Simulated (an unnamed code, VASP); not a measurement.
# NiSe2 (1T-NiSe2, 1 layer): VASP beside the unnamed code, part 2 of 2

Aim: how closely do two programs agree when they are given the same cell, functional and k mesh? Of the first pair: The structure shown is the start of the unnamed-code relaxation below; VASP solves that cell, so the two are compared at the walk's first step.

VASP 6.6.1 and the unnamed code.

So far: Starting point; the unnamed code: relaxation, PBE; VASP: single point, PBE, start cell, pair 1.

## 3. VASP: single point, PBE, start cell, pair 1 (continued)

Level of this step: PBE, no spin polarisation; plane waves and PAW (Se, Ni) (VASP).

Numbers of over 12 decimals in the logs are rounded to 6 here.

OUTCAR, selected parts (step 3):

```text
ion  position               nearest neighbor table
   1  0.667  0.333  0.442-   3 2.34   3 2.34   3 2.34
   2  0.333  0.667  0.558-   3 2.34   3 2.34   3 2.34
   3  0.000  0.000  0.500-   2 2.34   1 2.34   1 2.34   2 2.34   1 2.34   2 2.34

  LATTYP: Found a hexagonal cell.
 ALAT       =     3.5500000000
 C/A-ratio  =     5.4201363380

 Subroutine GETGRP returns: Found 12 space group operations
 (whereof 12 operations were pure point group operations)

The static configuration has the point symmetry D_3d.

 Found     19 irreducible k-points:

   k-points           NKPTS =     19   k-points in BZ     NKDIM =     19   number of bands    NBANDS=     17

   dimension x,y,z NGX =    28 NGY =   28 NGZ =  144
   dimension x,y,z NGXF=    56 NGYF=   56 NGZF=  288

   ENCUT  =  520.0 eV  38.22 Ry    6.18 a.u.   6.60  6.60 35.78*2*pi/ulx,y,z

   NELECT =      22.0000    total number of electrons

 k-points in reciprocal lattice and weights: Automatic mesh
   0.00000000  0.00000000  0.00000000       0.007
   0.08333333  0.00000000  0.00000000       0.042
   0.16666667  0.00000000  0.00000000       0.042
   0.25000000  0.00000000  0.00000000       0.042
   0.33333333  0.00000000  0.00000000       0.042
   0.41666667  0.00000000  0.00000000       0.042
   0.50000000  0.00000000  0.00000000       0.021
   0.08333333  0.08333333  0.00000000       0.042
   0.16666667  0.08333333  0.00000000       0.083
[...]
0.33333333  0.25000000  0.00000000       0.083
   0.33333333  0.33333333  0.00000000       0.014

 dipolmoment           0.000000      0.000000      0.000000 electrons x Angstroem

 average (electrostatic) potential at core
       1 -61.0379       2 -61.0379       3 -94.4734

 E-fermi :  -2.0594

 k-point     1 :       0.0000    0.0000    0.0000
  band No.  band energies     occupation
    ...
      7      -4.8689      2.00000
      8      -3.7141      2.00000
      9      -2.9111      2.00000
     10      -2.4316      1.99883
     11      -2.4316      1.99883
     12      -0.7037      0.00000
     13      -0.7037      0.00000
     14       2.0988      0.00000
     15       2.2654      0.00000
     16       3.1242      0.00000
    ...

 k-point     2 :       0.0833    0.0000    0.0000
  band No.  band energies     occupation
    ...
      7      -4.9180      2.00000
      8      -3.8276      2.00000
      9      -2.8660      2.00000
     10      -2.7149      2.00000
     11      -2.5819      1.99994
     12      -1.0189      0.00000
     13      -0.6999      0.00000
     14       2.2478      0.00000
     15       2.4384      0.00000
     16       3.2636      0.00000
    ...

 k-point     3 :       0.1667    0.0000    0.0000
  band No.  band energies     occupation
    ...
      7      -5.0438      2.00000
      8      -4.1880      2.00000
      9      -3.3613      2.00000
     10      -2.9752      2.00000
     11      -2.3923      1.99744
     12      -1.7325      0.00289
     13      -0.6839      0.00000
     14       2.5879      0.00000
     15       2.7455      0.00000
     16       3.5322      0.00000
    ...

  Total        2.1676757      2.1676755      2.9536695      0.0000000      0.0000000      0.0000000
  in kB       16.5378489     16.5378469     22.5344314      0.0000000      0.0000000      0.0000000
  external PRESSURE =      18.5367091 kB  Pullay stress =       0.0000000 kB

  energy-cutoff  :      520.00
  volume of cell :      210.00
      direct lattice vectors                 reciprocal lattice vectors
     3.550000000  0.000000000  0.000000000     0.281690141  0.162633888  0.000000000
    -1.775000000  3.074390000  0.000000000     0.000000000  0.325267777  0.000000000
     0.000000000  0.000000000 19.241484000     0.000000000  0.000000000  0.051971043

 POSITION                                       TOTAL-FORCE (eV/Angst)
 -----------------------------------------------------------------------------------
      1.77500      1.02480      8.50000        -0.000000      0.000000     -1.318437
      0.00000      2.04959     10.74148         0.000000     -0.000000      1.318437
      0.00000      0.00000      9.62074         0.000000      0.000000      0.000000
 -----------------------------------------------------------------------------------
    total drift:                                0.000000     -0.000000     -0.000000

  FREE ENERGIE OF THE ION-ELECTRON SYSTEM (eV)
  ---------------------------------------------------
  free  energy   TOTEN  =       -13.0479541350 eV

  energy  without entropy=      -13.0459099375  energy(sigma->0) =      -13.04693204

 vacuum level on the upper side and lower side of the slab         2.794         2.794

 total charge
# of ion       s       p       d       tot
------------------------------------------
    1        1.485   2.264   0.062   3.811
    2        1.485   2.264   0.062   3.811
    3        0.486   0.662   8.362   9.510
--------------------------------------------------
tot          3.456   5.190   8.485  17.132

[... 3 further parts left out ...]
```

This run has no spin polarisation, so a moment on Ni, if there is one, isn't seen.

## 4. Side by side

Known differences besides the potentials themselves: the data sets hold 50 valence electrons in the unnamed code (on its default PAW (the set named soft_2) files) and 22 in VASP; the cutoff is 420 eV in the unnamed code and 520 eV in VASP. Total energies have different zeros and are not compared.

Forces (eV/Å; atoms numbered as in POSCAR):

```
atom       unnamed x, y, z          VASP x, y, z
 Se1  0.000, 0.000, -1.321  0.000, 0.000, -1.318
 Se2   0.000, 0.000, 1.321   0.000, 0.000, 1.318
 Ni3   0.000, 0.000, 0.000   0.000, 0.000, 0.000
```

The forces differ by 1.1 meV/Å r.m.s., which is 0.2 % of the r.m.s. force of 0.622 eV/Å (both taken over all components). Where the cell holds vacuum, a pressure given here is an average over it and none of the material.

## 5. The unnamed code: relaxation, PBE

This run makes the geometry at which the two programs are then compared.

The structure compared here is the end of the unnamed-code relaxation.

This is the run of step 2 again, met here at its other cell.

## 6. VASP: single point, PBE, cell relaxed in part, pair 2

The same cell, functional, mesh and smearing now go to VASP, with its own data sets.

The input, INCAR:

```
SYSTEM = NiSe2
PREC = Accurate
ENCUT = 600
EDIFF = 1E-06
NELM = 120
ISMEAR = -1
SIGMA = 0.05
LREAL = .FALSE.
ALGO = Normal
GGA = PE
NBANDS = 17
LASPH = .TRUE.
LORBIT = 11
LWAVE = .FALSE.
LCHARG = .FALSE.
ISIF = 2
LDIPOL = .TRUE.
IDIPOL = 3
DIPOL = 0.5 0.5 0.5
LVHAR = .TRUE.
GGA_COMPAT = .FALSE.
EFERMI = MIDGAP
NELMDL = -8
```

The input, POSCAR:

```
NiSe2
1.0
    3.5362797816      0.0000000000      0.0000000000
   -1.7681398908      3.0625081257      0.0000000000
    0.0000000000      0.0000000000     19.2414840322
Se Ni
2 1
Direct
    0.6666666667      0.3333333333      0.4354504658
    0.3333333333      0.6666666667      0.5645495267
    0.0000000000      0.0000000000      0.5000000075
```

The input, KPOINTS:

```
Automatic mesh
0
Gamma
12 12 1
0 0 0
```

The projector-augmented-wave data sets are Se and Ni (PBE family, release 64).

Run with:

```console
$ mpirun -np 1 vasp_std
```

What it wrote:

```text
[... set-up lines as in an earlier step ...]
 entering main loop
       N       E                     dE             d eps       ncg     rms          rms(c)
DAV:   1     0.153430310692E+03    0.15343E+03   -0.85492E+03   646   0.111E+03
DAV:   2     0.299137481821E+01   -0.15044E+03   -0.14554E+03   846   0.225E+02
DAV:   3    -0.147968313315E+02   -0.17788E+02   -0.17328E+02   750   0.814E+01
DAV:   4    -0.153344074134E+02   -0.53758E+00   -0.53660E+00   895   0.167E+01
[...]
DAV:  25    -0.131956946420E+02   -0.16749E-05   -0.48898E-08   608   0.101E-03    0.367E-04
DAV:  26    -0.131956960284E+02   -0.13864E-05   -0.55033E-08   575   0.192E-03    0.321E-04
DAV:  27    -0.131956969279E+02   -0.89955E-06   -0.49327E-08   607   0.119E-03
   1 F= -.13195697E+02 E0= -.13194048E+02  d E =-.329736E-02
```

Parts of OUTCAR (step 6):

```text
  Total        0.0452714      0.0452714      0.0378213      0.0000000      0.0000000      0.0000000
  in kB        0.3480741      0.3480741      0.2907933      0.0000000      0.0000000      0.0000000
  external PRESSURE =       0.3289805 kB  Pullay stress =       0.0000000 kB

 POSITION                                       TOTAL-FORCE (eV/Angst)
 -----------------------------------------------------------------------------------
      1.76814      1.02084      8.37871         0.000000      0.000000     -0.018223
     -0.00000      2.04167     10.86277         0.000000      0.000000      0.018223
      0.00000      0.00000      9.62074        -0.000000      0.000000      0.000000
 -----------------------------------------------------------------------------------
    total drift:                               -0.000000      0.000000      0.000054

  FREE ENERGIE OF THE ION-ELECTRON SYSTEM (eV)
  ---------------------------------------------------
  free  energy   TOTEN  =       -13.1956969279 eV

  energy  without entropy=      -13.1923995718  energy(sigma->0) =      -13.19404825

[... 1 part as in an earlier step ...]

[... 2 further parts left out ...]
[key lines of the parts left out:]
E-fermi :  -2.1554
```

## 7. Side by side

What differs besides the data sets and the points named for the pairs above, as far as they apply: the data sets hold 50 valence electrons in the unnamed code (on its default PAW (the set named soft_2) files) and 22 in VASP; the cutoff is 420 eV in the unnamed code and 600 eV in VASP; the unnamed code's pressure holds a Pulay correction, VASP's none. Total energies have different zeros and are not compared.

Both answers:

```
              quantity  unnamed  VASP  difference
        pressure (GPa)    0.01   0.03       -0.02
gap on the k mesh (eV)   0.241  0.210      +0.032
```

The largest component of a force difference here is 10 meV/Å. A gap on the mesh is an upper bound, since the band edges may lie between its points. Where the cell holds vacuum, a pressure given here is an average over it and none of the material.

## 8. Outcome

```
r.m.s. force difference (single point, PBE, start cell, pair 1)                   : 0.17 % of the r.m.s. force
difference in gap on the k mesh (single point, PBE, cell relaxed in part, pair 2) : 0.032 eV
```

The difference in gap on the k mesh is 0.032 eV (single point, PBE, cell relaxed in part, pair 2), within the 0.08 eV picked in this series as the mark of a large difference. The data sets hold unlike numbers of valence electrons (50 in the unnamed code and 22 in VASP), so part of the differences may come from the potentials. Such differences can come from data sets, numerical settings and the points named under the comparisons, not from the functional's error against experiment.

[Lines on the potential files, build, host, timing and source positions are cut from VASP's logs without a mark.]

[Logs are printed without paths, hosts, clocks, repeated set-up lines and the standing remarks that a program may print on its own settings, such as how far it seeks lower states.]

[Hosts, paths, dates, database ids (printed as entryN), source tags and the programs' standing remarks are cut or masked in the printed files.]

[VASP runs that did not converge can be left out without a line of their own.]
